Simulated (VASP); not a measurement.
A convergence study with VASP on NaCl (rock salt): a few settings are varied, all else stays as given below, so the limit is that of these other settings.

```yaml
crystal:
  lattice:
    - [0.00000, 2.82000, 2.82000]
    - [2.82000, 0.00000, 2.82000]
    - [2.82000, 2.82000, 0.00000]
  atoms:
    - { symbol: Na, position: [0.00000, 0.00000, 0.00000] }
    - { symbol: Cl, position: [0.50000, 0.50000, 0.50000] }
```

Calculation: HSE06 screened hybrid, VASP's PBE PAW potentials (set 64) (plane waves; VASP). The last row used: 520 eV cut-off, 4×4×4 Γ-centred mesh, Gaussian smearing of 0.050 eV, potentials Na_pv Cl.

Gaps are read on the run's mesh, which can miss a band edge.

```json
[
 {"setting": "ENCUT = 300, PRECFOCK = Fast", "E (eV/atom)": "?", "pressure (GPa)": "?", "gap on the mesh (eV)": "6.492", "electronic steps": "20"},
 {"setting": "ENCUT = 400, PRECFOCK = Fast", "E (eV/atom)": "-3.9469", "pressure (GPa)": "0.05", "gap on the mesh (eV)": "6.495", "electronic steps": "20"},
 {"setting": "ENCUT = 520, PRECFOCK = Fast", "E (eV/atom)": "-3.9472", "pressure (GPa)": "0.24", "gap on the mesh (eV)": "6.498", "electronic steps": "20"},
 {"setting": "ENCUT = 300, PRECFOCK = Normal", "E (eV/atom)": "-3.9460", "pressure (GPa)": "0.00", "gap on the mesh (eV)": "6.492", "electronic steps": "20"},
 {"setting": "ENCUT = 400, PRECFOCK = Normal", "E (eV/atom)": "-3.9468", "pressure (GPa)": "?", "gap on the mesh (eV)": "6.495", "electronic steps": "20"},
 {"setting": "ENCUT = 520, PRECFOCK = Normal", "E (eV/atom)": "-3.9468", "pressure (GPa)": "0.22", "gap on the mesh (eV)": "6.498", "electronic steps": "20"},
 {"setting": "ENCUT = 300, PRECFOCK = Accurate", "E (eV/atom)": "-3.9460", "pressure (GPa)": "0.00", "gap on the mesh (eV)": "6.492", "electronic steps": "20"},
 {"setting": "ENCUT = 400, PRECFOCK = Accurate", "E (eV/atom)": "-3.9468", "pressure (GPa)": "0.05", "gap on the mesh (eV)": "6.495", "electronic steps": "20"},
 {"setting": "ENCUT = 520, PRECFOCK = Accurate", "E (eV/atom)": "-3.9468", "pressure (GPa)": "0.22", "gap on the mesh (eV)": "6.498", "electronic steps": "20"}
]
```

**Question.** Some entries are withheld; supply them.

**Answer.** 
- ENCUT = 400, PRECFOCK = Normal, pressure (GPa): 0.04
- ENCUT = 300, PRECFOCK = Fast, E (eV/atom): -3.9456
- ENCUT = 300, PRECFOCK = Fast, pressure (GPa): -0.02

Left out are rungs that failed or repeat a setting and relaxations that didn't move; long series are thinned to 24 rows.

The compound is NaCl in the rock salt structure. The cell was not relaxed at this level.
